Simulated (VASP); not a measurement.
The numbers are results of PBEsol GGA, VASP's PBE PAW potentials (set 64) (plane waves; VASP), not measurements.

The input files of a VASP run:

**INCAR**
```
SYSTEM=SnO
PREC=Accurate; ENCUT=520; LREAL=.False.
LASPH=.True.
EDIFF=1E-7; NELM=100; ALGO=Normal
LMAXMIX=4
ISMEAR=0; SIGMA=0.05
GGA=PS
ISIF=2
LWAVE=.True.; LCHARG=.False.; LORBIT=11
```

File POSCAR:
```
SnO
1
    3.7256419878     0.0000000000     0.0000000000
    0.0000000000     3.7256419878     0.0000000000
    0.0000000000     0.0000000000     4.3565666385
Sn O
2 2
Direct
  0.5000000000   0.0000000000   0.7341539609
  0.0000000000   0.5000000000   0.2658460391
  0.5000000000   0.5000000000   0.0000000000
  0.0000000000   0.0000000000   0.0000000000
```

File KPOINTS:
```
Automatic
0
G
 7 7 5
```

File KPOINTS_OPT:
```
k-points along high-symmetry lines
11
Line-mode
Reciprocal
  0.000000   0.000000   0.000000 ! GAMMA
  0.000000   0.500000   0.000000 ! X

  0.000000   0.500000   0.000000 ! X
  0.500000   0.500000   0.000000 ! M

  0.500000   0.500000   0.000000 ! M
  0.000000   0.000000   0.000000 ! GAMMA

  0.000000   0.000000   0.000000 ! GAMMA
  0.000000   0.000000   0.500000 ! Z

  0.000000   0.000000   0.500000 ! Z
  0.000000   0.500000   0.500000 ! R

  0.000000   0.500000   0.500000 ! R
  0.500000   0.500000   0.500000 ! A

  0.500000   0.500000   0.500000 ! A
  0.000000   0.000000   0.500000 ! Z

  0.000000   0.500000   0.000000 ! X
  0.000000   0.500000   0.500000 ! R

  0.500000   0.500000   0.000000 ! M
  0.500000   0.500000   0.500000 ! A
```

POTCAR, in this order: Sn_d O (PBE.64 set). Program: vasp_std.

What VASP printed:

**OSZICAR**
```
       N       E                     dE             d eps       ncg     rms          rms(c)
DAV:   1     0.396756032611E+03    0.39676E+03   -0.20684E+04  1464   0.267E+03
DAV:   2     0.253609218511E+02   -0.37140E+03   -0.36478E+03  1544   0.587E+02
DAV:   3    -0.253026665398E+02   -0.50664E+02   -0.49962E+02  1768   0.191E+02
DAV:   4    -0.270807746181E+02   -0.17781E+01   -0.17735E+01  1584   0.398E+01
DAV:   5    -0.271293653475E+02   -0.48591E-01   -0.48580E-01  1944   0.666E+00    0.108E+01
DAV:   6    -0.240892529267E+02    0.30401E+01   -0.18600E+01  2432   0.495E+01    0.455E+00
DAV:   7    -0.240898413125E+02   -0.58839E-03   -0.17022E+00  1568   0.884E+00    0.244E+00
DAV:   8    -0.240773825453E+02    0.12459E-01   -0.44161E-01  2104   0.493E+00    0.920E-01
DAV:   9    -0.240582045539E+02    0.19178E-01   -0.12709E-01  2296   0.396E+00    0.211E-01
DAV:  10    -0.240593546425E+02   -0.11501E-02   -0.12976E-02  2120   0.120E+00    0.142E-01
DAV:  11    -0.240588854309E+02    0.46921E-03   -0.27159E-03  2280   0.578E-01    0.209E-02
DAV:  12    -0.240589213419E+02   -0.35911E-04   -0.37871E-04  1512   0.124E-01    0.258E-02
DAV:  13    -0.240589150161E+02    0.63257E-05   -0.29404E-05  2280   0.495E-02    0.328E-03
DAV:  14    -0.240589155610E+02   -0.54481E-06   -0.16075E-06  1640   0.110E-02    0.235E-03
DAV:  15    -0.240589155543E+02    0.66329E-08   -0.10190E-06  1712   0.109E-02    0.720E-04
DAV:  16    -0.240589156201E+02   -0.65729E-07   -0.10112E-07   824   0.337E-03
   1 F= -.24058916E+02 E0= -.24058505E+02  d E =-.821571E-03
       N       E                     dE             ncg
       N       E                     dE             ncg
       N       E                     dE             ncg
       N       E                     dE             ncg
```

File OUTCAR:
```
------------------------ aborting loop because EDIFF is reached ----------------------------------------
  FORCE on cell =-STRESS in cart. coord.  units (eV):
  Direction    XX          YY          ZZ          XY          YZ          ZX
  --------------------------------------------------------------------------------------
  Total        2.7133482      2.7133482      2.6994499      0.0000000     -0.0000000      0.0000000
  in kB       71.8901689     71.8901689     71.5219347      0.0000000     -0.0000000      0.0000000
  external PRESSURE =      71.7674242 kB  Pullay stress =       0.0000000 kB
  volume of cell :       60.47
      direct lattice vectors                 reciprocal lattice vectors
     3.725641988  0.000000000  0.000000000     0.268410117  0.000000000  0.000000000
     0.000000000  3.725641988  0.000000000     0.000000000  0.268410117  0.000000000
     0.000000000  0.000000000  4.356566639     0.000000000  0.000000000  0.229538552
 POSITION                                       TOTAL-FORCE (eV/Angst)
 -----------------------------------------------------------------------------------
      1.86282      0.00000      3.19839        -0.000000      0.000000     -0.001598
      0.00000      1.86282      1.15818         0.000000      0.000000      0.001598
      1.86282      1.86282      0.00000        -0.000000      0.000000      0.000000
      0.00000      0.00000      0.00000         0.000000     -0.000000      0.000000
 -----------------------------------------------------------------------------------
    total drift:                                0.000000      0.000000      0.000000
  FREE ENERGIE OF THE ION-ELECTRON SYSTEM (eV)
  ---------------------------------------------------
  free  energy   TOTEN  =       -24.0589156201 eV

  energy  without entropy=      -24.0580940494  energy(sigma->0) =      -24.05850483

 total charge

# of ion       s       p       d       tot
------------------------------------------
    1        1.220   0.882  10.112  12.214
    2        1.220   0.882  10.112  12.214
    3        1.574   3.442   0.000   5.016
    4        1.574   3.442   0.000   5.016
--------------------------------------------------
tot          5.588   8.648  20.223  34.460
```
(Selected blocks of OUTCAR.)

Without a dispersion term in the relaxation, distances and binding between the weakly bound layers, chains or molecules are unreliable, and so is what depends on them.

The compound is SnO in the litharge structure. This cell is one point of a volume scan, at 0.88 of the reference volume.
